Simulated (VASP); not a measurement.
OSZICAR of a VASP run on RuSi (space group P2_13):

OSZICAR:
```
       N       E                     dE             d eps       ncg     rms          rms(c)
DAV:   1     0.530512210889E+03    0.53051E+03   -0.30740E+04  2384   0.114E+03
DAV:   2    -0.403396098257E+02   -0.57085E+03   -0.55677E+03  2288   0.389E+02
DAV:   3    -0.655789826356E+02   -0.25239E+02   -0.24905E+02  2450   0.781E+01
DAV:   4    -0.659962307439E+02   -0.41725E+00   -0.41647E+00  2432   0.969E+00
DAV:   5    -0.660063467119E+02   -0.10116E-01   -0.10113E-01  2657   0.138E+00    0.383E+01
DAV:   6    -0.633639376968E+02    0.26424E+01   -0.19353E+01  2340   0.256E+01    0.947E+00
DAV:   7    -0.630132639013E+02    0.35067E+00   -0.22833E+00  2347   0.855E+00    0.870E+00
DAV:   8    -0.629132712975E+02    0.99993E-01   -0.34497E-01  2263   0.331E+00    0.711E-01
DAV:   9    -0.629117567736E+02    0.15145E-02   -0.14644E-02  2559   0.621E-01    0.463E-01
DAV:  10    -0.629112165180E+02    0.54026E-03   -0.25145E-03  2346   0.310E-01    0.126E-01
DAV:  11    -0.629111977523E+02    0.18766E-04   -0.20822E-04  2413   0.836E-02    0.568E-02
DAV:  12    -0.629111993829E+02   -0.16307E-05   -0.10550E-05  2261   0.188E-02    0.128E-02
DAV:  13    -0.629111959980E+02    0.33849E-05   -0.22735E-06  1386   0.906E-03    0.386E-03
DAV:  14    -0.629111957351E+02    0.26297E-06   -0.33433E-07  1221   0.318E-03
   1 F= -.62911196E+02 E0= -.62907227E+02  d E =-.793670E-02
```

### Question
Which electronic solver shows in the log?

### Answer
It is blocked Davidson (ALGO = Normal, or the opening steps of other solvers). The INCAR had ALGO = Normal.

### Question
Can the final energy be trusted as converged?

### Answer
The calculation finished and met its thresholds. It stopped with EDIFF = 1E-6, NELM = 100 (PBE GGA, plane waves, VASP's PBE PAW potentials (set 64)).

The structure is a typed RuSi crystal. The cell was not relaxed at this level.
